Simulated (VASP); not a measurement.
```yaml
crystal:
  lattice:
    - [0.00000, 3.36246, 3.36246]
    - [3.36246, 0.00000, 3.36246]
    - [3.36246, 3.36246, 0.00000]
  atoms:
    - { symbol: Sr, position: [0.00000, 0.00000, 0.00000] }
    - { symbol: Te, position: [0.50000, 0.50000, 0.50000] }
```

Calculation: PBE GGA, VASP's PBE PAW potentials (set 64) (plane waves; VASP). Numerical set-up: 520 eV cut-off, 7×7×7 Γ-centred mesh, Gaussian smearing of 0.050 eV, potentials Sr_sv Te.

### Question
The job: SrTe (rock salt), 2 atoms, PBE, static run, 520 eV, 7×7×7 Γ-centred mesh. Roughly how much core time does it take on a busy server core?

### Answer
About 20 core-seconds (one run on a shared machine, a rough figure). It had 20 irreducible k-points, 12 bands, up to 2085 plane waves and 13 electronic steps.

The compound is SrTe in the rock salt structure. It was relaxed first.
